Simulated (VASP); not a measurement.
Ta9O2, 11 atoms in the cell. The cell holds a slab with vacuum, 11 atoms: a = 2.875 Å, b = 2.875 Å, c = 32.781 Å, α = 90.00°, β = 90.00°, γ = 70.53°. The cell was built by a generator and needn't be a form met in nature.

* Program: VASP 6.6.1
* Task: relaxation of the atoms
* Functional: PBE
* Potentials or basis: VASP PAW PBE potentials, release 64 (Ta_pv, O)
* Cutoff: 520 eV
* k mesh: 12 × 12 × 1
* Occupations: methfessel-paxton, width 0.1 eV
* Spin: no spin polarisation
* Further INCAR settings: ALGO = Normal; EDIFF = 1e-06; IBRION = 2; EDIFFG = -0.02; NSW = 40

Potentials or basis: VASP PAW PBE potentials, release 64 (Ta_pv, O).

The run is started by

```sh
$ cat potpaw_PBE.64/Ta_pv/POTCAR potpaw_PBE.64/O/POTCAR > POTCAR
$ mpirun -np 2 vasp_std > vasp.out
```

Hardware: 2 MPI ranks on Intel(R) Xeon(R) Platinum 8559C (Emerald Rapids), with other jobs on the host.

Question: Estimate the wall time of this run.

Answer: Wall time 2.1 h on 2 MPI ranks on Intel(R) Xeon(R) Platinum 8559C (Emerald Rapids), on a shared host, peak memory 0.74 GiB a rank. Counts: scf iterations 376, k points 43, ion steps 32.
